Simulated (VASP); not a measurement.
# From one sheet to two: 1T-CdCl2 monolayer, part 2 of 2

What are the lattice, gap and band positions of 1T-CdCl2 monolayer, and what does a second sheet change?

VASP 6.6.1, plane waves and PAW; the level of theory is named at each step.

So far. Step 12 (A rigid stacking): Energy at zero smearing: -2.22110 eV.

**13. Relaxing the bilayer**

The lowest stacking relaxes at the monolayer's lattice.

Contents of INCAR:

```
SYSTEM = CdCl2
PREC = Normal
ENCUT = 360
EDIFF = 1E-06
NELM = 120
ISMEAR = 0
SIGMA = 0.03
LREAL = .FALSE.
ALGO = Fast
GGA = MK
AGGAC = 0
LUSE_VDW = .TRUE.
PARAM1 = 0.1234
PARAM2 = 1
LASPH = .TRUE.
NBANDS = 32
LORBIT = 11
LWAVE = .FALSE.
LCHARG = .FALSE.
KPAR = 4
IBRION = 2
NSW = 50
ISIF = 2
EDIFFG = -0.015
POTIM = 0.4
MAXMIX = 40
IDIPOL = 3
LDIPOL = .TRUE.
DIPOL = 0.5 0.5 0.5
```

Contents of POSCAR:

```
CdCl2
1.0
    3.8153880003      0.0000000000      0.0000000000
   -1.9076940002      3.3042229336      0.0000000000
    0.0000000000      0.0000000000     26.0038439064
Cd Cl
2 4
Direct
    0.0000000000      0.0000000000      0.3836340900
    0.3333333300      0.6666666700      0.6163659100
    0.3333333300      0.6666666700      0.3268747500
    0.6666666700      0.3333333300      0.4403934300
    0.0000000000      1.0000000000      0.5596065700
    0.6666666700      0.3333333300      0.6731252500
```

Contents of KPOINTS:

```
Automatic mesh
0
Gamma
9 9 1
0 0 0
```

PAW data sets: Cd and Cl (PBE family, release 64).

Command:

```
$ mpirun -np 4 vasp_std
```

Run time: 17 min. Hardware: 4 MPI ranks of AMD EPYC 7R43, shared host; peak memory 1.9 GiB.

The run keeps the 6 symmetry operations of its start, so it cannot find a distortion of lower symmetry.

The steps of the relaxation:

```
step  energy less that of the first step (eV)  largest force (eV/Å)
   1                                   0.0000                0.0181
   2                                   0.0000                0.0161
   3                                  -0.0002                0.0158
   4                                  -0.0004                0.0233
   5                                  -0.0009                0.0353
   6                                  -0.0013                0.0774
   7                                  -0.0013                0.0754
   8                                  -0.0014                0.0725
   9                                  -0.0016                0.0633
  10                                  -0.0020                0.0491
  11                                  -0.0026                0.0254
  12                                  -0.0030                0.0361
  13                                  -0.0030                0.0199
  14                                  -0.0031                0.0234
  15                                  -0.0031                0.0285
  16                                  -0.0031                0.0273
  17                                  -0.0031                0.0185
  18                                  -0.0032                0.0090
```

The atoms that moved most (Å):

```
atom     dx     dy      dz  length
 Cl6  0.000  0.000  -0.064   0.064
 Cd2  0.000  0.000  -0.063   0.063
 Cd1  0.000  0.000   0.063   0.063
 Cl3  0.000  0.000   0.063   0.063
 Cl4  0.000  0.000   0.061   0.061
 Cl5  0.000  0.000  -0.060   0.060
```

The relaxed structure:

```xyz
6
Lattice="3.8154 0.0000 0.0000 -1.9077 3.3042 0.0000 0.0000 0.0000 26.0038" Properties=species:S:1:pos:R:3
Cd    0.0000    0.0000   10.0390
Cd    0.0000    2.2028   15.9645
Cl    0.0000    2.2028    8.5628
Cl    1.9077    1.1014   11.5124
Cl   -1.9077    3.3042   14.4924
Cl    1.9077    1.1014   17.4403
```

This step gave:

- electronic cycles: 163
- free energy (TOTEN): -2.224 eV
- Fermi energy: -4.440 eV
- dipole moment: 0, 0, -2.92e-4 e·Å
- gap on the k-mesh: 3.673 eV
- least direct gap on the k-mesh: 3.673 eV

The run ended after 18 ionic steps, 0.003 eV below its first step, once the forces on the free atoms met EDIFFG = -0.015.

**14. Levels and bands of the bilayer**

The same static run as for one sheet shows what the neighbour does to the levels.

Edit INCAR of step 13 so:

```diff
@@ -20,8 +20,2 @@
 KPAR = 4
-IBRION = 2
-NSW = 50
-ISIF = 2
-EDIFFG = -0.015
-POTIM = 0.4
-MAXMIX = 40
 IDIPOL = 3
@@ -29 +23,4 @@
 DIPOL = 0.5 0.5 0.5
+LVHAR = .TRUE.
+LVACPOTAV = .TRUE.
+NEDOS = 1500
```

Contents of POSCAR:

```
CdCl2
1.0
    3.8153880003      0.0000000000      0.0000000000
   -1.9076940002      3.3042229336      0.0000000000
    0.0000000000      0.0000000000     26.0038439064
Cd Cl
2 4
Direct
    0.0000000000      0.0000000000      0.3860589537
    0.3333333300      0.6666666700      0.6139277403
    0.3333333300      0.6666666700      0.3292909031
    0.6666666700      0.3333333300      0.4427210265
    0.0000000000      0.0000000000      0.5573180782
    0.6666666700      0.3333333300      0.6706832982
```

KPOINTS is that of step 13.

Contents of KPOINTS_OPT:

```
Line mode
14
Line-mode
Reciprocal
  0.00000000   0.00000000   0.00000000 GAMMA
  0.50000000   0.00000000   0.00000000 M

  0.50000000   0.00000000   0.00000000 M
  0.33333333   0.33333333   0.00000000 K

  0.33333333   0.33333333   0.00000000 K
  0.00000000   0.00000000   0.00000000 GAMMA
```

Command:

```
$ mpirun -np 4 vasp_std
```

It took 1.8 min on 4 MPI ranks; peak memory 1.8 GiB; 7 min of CPU time.

Numbers from this step:

- electronic cycles: 20
- Fermi energy: -4.459 eV
- least gap on mesh and path: 3.672 eV
- least direct gap on mesh and path: 3.673 eV
- dipole moment: 0, 0, -2.70e-4 e·Å
- vacuum levels: 3.462, 3.466 eV
- ionisation potentials of the upper and lower face: 8.051, 8.055 eV
- electron affinities of the upper and lower face: 4.378, 4.382 eV

The electronic bands at the labelled points (eV, zero at the valence-band top; v1 is the highest filled band, c1 the lowest empty one):

| point | v4 | v3 | v2 | v1 | c1 | c2 | c3 | c4 |
| --- | --- | --- | --- | --- | --- | --- | --- | --- |
| Γ | -0.06 | -0.06 | 0.00 | 0.00 | 3.67 | 4.20 | 6.23 | 6.29 |
| 0.46 of the way | -0.65 | -0.22 | -0.13 | -0.04 | 4.72 | 4.84 | 7.07 | 7.24 |
| M | -0.33 | -0.19 | -0.17 | -0.06 | 4.62 | 4.75 | 6.88 | 7.09 |
| 0.46 of the way | -0.44 | -0.34 | -0.25 | -0.15 | 4.91 | 5.00 | 7.42 | 7.60 |
| K | -0.53 | -0.38 | -0.37 | -0.22 | 5.21 | 5.23 | 8.20 | 8.34 |
| 0.54 of the way | -0.46 | -0.38 | -0.30 | -0.10 | 4.93 | 4.94 | 7.53 | 7.55 |
| Γ | -0.06 | -0.06 | 0.00 | 0.00 | 3.67 | 4.20 | 6.23 | 6.29 |

Of the projections kept (Cd, Cl), the largest for each band there; the rest of the weight can lie on other orbitals:

```
point       v4       v3       v2       v1       c1       c2       c3       c4
    Γ  Cl 0.88  Cl 0.88  Cl 0.88  Cl 0.88  Cl 0.51  Cl 0.55  Cd 0.59  Cd 0.64
    M  Cl 0.88  Cl 0.88  Cl 0.89  Cl 0.88  Cd 0.65  Cd 0.63  Cd 0.53  Cd 0.51
    K  Cl 0.89  Cl 0.89  Cl 0.89  Cl 0.90  Cd 0.59  Cd 0.58  Cd 0.54  Cd 0.51
    Γ  Cl 0.88  Cl 0.88  Cl 0.88  Cl 0.88  Cl 0.51  Cl 0.55  Cd 0.59  Cd 0.64
```

The planar average of the electrostatic potential oscillates, so the rows of the table below give means over windows of 1 Å about each position, cut where the curve ends. Its maxima inside the range that stand out by 2 % of the span (Å: eV): 9.4: 0.166, 10.6: 0.174, 13.0: 7.42, 15.4: 0.162, 16.6: 0.159. Its minima: 8.6: -6.26, 10.0: -0.460, 11.5: -6.33, 14.6: -6.33, 16.0: -0.465, 17.4: -6.26.

Zero at the Fermi level. The planar average of the electrostatic potential by height; means over each step:

height (Å), planar average of the electrostatic potential (eV) and a bar from the least value:
```
        0       7.92 ##############################
        1       7.92 ##############################
        2       7.93 ##############################
        3       7.93 ##############################
        4       7.93 ##############################
        5       7.93 ##############################
        6       7.91 ##############################
        7       7.61 #############################
        8       1.19 ############
        9      -3.15 
       10      -0.25 ########
       11      -2.71 #
       12       0.21 #########
       13       7.14 ############################
       14       0.27 #########
       15      -2.75 #
       16      -0.26 ########
       17      -3.13 
       18       1.15 ############
       19       7.61 #############################
       20       7.91 ##############################
       21       7.92 ##############################
       22       7.92 ##############################
       23       7.92 ##############################
       24       7.92 ##############################
       25       7.92 ##############################
```

Density of states in the PAW spheres, an atom over height of the layer and energy from the Fermi level.

Values in states/eV, 22 rows by 6 columns, each cell a mean:
```
0.00 0.00 0.00 0.00 0.00 0.00
0.00 0.00 0.00 0.00 0.00 0.00
0.39 0.10 0.43 0.40 0.10 0.37
2.48 0.62 2.87 2.94 0.64 2.52
1.87 0.40 1.59 1.53 0.37 1.83
1.04 0.14 0.81 0.78 0.15 1.07
0.91 0.13 0.87 0.86 0.12 0.92
1.45 0.22 1.25 1.25 0.21 1.33
1.28 0.25 1.37 1.37 0.26 1.36
0.79 0.19 0.80 0.87 0.21 0.86
0.54 0.18 0.61 0.54 0.15 0.48
0.48 0.16 0.54 0.58 0.17 0.51
0.52 0.16 0.50 0.50 0.16 0.49
0.29 0.16 0.27 0.26 0.15 0.27
0.61 0.55 0.67 0.67 0.56 0.62
0.72 0.77 0.82 0.84 0.78 0.75
0.01 0.01 0.01 0.01 0.01 0.01
0.00 0.00 0.00 0.00 0.00 0.00
0.00 0.00 0.00 0.00 0.00 0.00
0.00 0.00 0.00 0.00 0.00 0.00
0.00 0.00 0.00 0.00 0.00 0.00
0.00 0.00 0.00 0.00 0.00 0.00
```
Columns: height of the layer (Å) from 8.6 to 17.4 (not evenly spaced); rows upwards: energy from the Fermi level (eV) from -4.9 to 0.5.

The map of layer states is cut here 0.5 eV above the Fermi level, so it leaves out the states above that, and it starts at -5 eV, leaving out a taller peak below that would set the scale.

The vacuum level lies 8.05 eV above the highest filled level at the upper face; both faces agree, as the slab has next to no dipole.

The program found no field-free point at its default tolerance, but its printed level agrees with the flat part of the planar average.

**15. Derived quantities**

This step: monolayer and bilayer, optB86b-vdW; plane waves and PAW (VASP 6.6.1).

This step runs nothing: it gathers the runs above.

This step gave:

| Item | Value |
| --- | --- |
| polarisability per area of the slab or monolayer | 0.3240 Å |
| gap with spin orbit | 3.860 eV |
| binding energy | -15.50 meV/Å² |
| interlayer gap | 2.980 Å |
| bilayer gap | 3.672 eV |
| bilayer level below vacuum | 8.051 eV |
| lattice a | 3.815 Å |
| lattice b | 3.815 Å |
| thickness | 2.952 Å |
| monolayer gap | 3.887 eV |
| ionisation potential at the upper face | 8.067 eV |

VASP counts both for electrons: a positive EFIELD is a field along -c, and a positive dipole, in electrons times A, points along -c. Field, by row:

| EFIELD (eV/Å) | dipole along z of the monolayer (e Å) | energy change of the monolayer (eV) |
| --- | --- | --- |
| -0.1 | -0.02836 | -0.001421 |
| 0 | 0 | 0 |
| 0.1 | 0.02836 | -0.001421 |

Rigid sheets, 3.1 Å apart. Stackings, by row:

```
                              stacking  energy above the lowest (meV/Å²)
turned by 180 degrees, shift 0.33 0.67                                 0
     same orientation, shift 0.67 0.33                           0.01169
     same orientation, shift 0.00 0.00                           0.03063
     same orientation, shift 0.33 0.67                             10.07
turned by 180 degrees, shift 0.00 0.00                             10.13
```

The polarisability is the slope of the dipole against the field, as a volume for each unit of area.

**16. Results**

- lattice a: 3.82 Å
- monolayer gap: 3.89 eV
- gap with spin orbit: 3.86 eV
- binding energy: -15.5 meV/Å²
- interlayer gap: 2.98 Å
- bilayer gap: 3.67 eV
- polarisability per area of the slab or monolayer: 0.324 Å

The monolayer relaxes to a = 3.815 Å and has a gap of 3.89 eV (3.86 eV with spin-orbit coupling). The ionisation potential is 8.07 eV at both faces. Of 5 rigid stackings the lowest has the upper sheet turned by 180 degrees and shifted by (0.33, 0.67) in cell vectors, and the highest lies 10.1 meV/Å² above it. Relaxed, the sheets lie 2.98 Å apart and bind by 15.5 meV/Å². The next stacking lies close, and only the lowest was relaxed, so the order could change. The second sheet narrows the gap, to 3.67 eV. All runs are without spin polarisation. The bilayer keeps the monolayer's lattice, and only high-symmetry stackings were tried. Semilocal gaps are too small. Levels against the vacuum, binding and the bilayer's gap are without spin-orbit coupling.

[Lines on the potential files, build, host, timing and source positions are cut from VASP's logs without a mark.]

[Logs are printed without paths, hosts, clocks, repeated set-up lines and the standing remarks that a program may print on its own settings, such as how far it seeks lower states.]

[Hosts, paths, dates, database ids (printed as entryN), source tags and the programs' standing remarks are cut or masked in the printed files.]

[Runs that stopped without an error message from VASP are left out.]

[In band tables of VASP the shares of atoms and orbitals are scaled to a sum of 1 inside the atoms' spheres.]
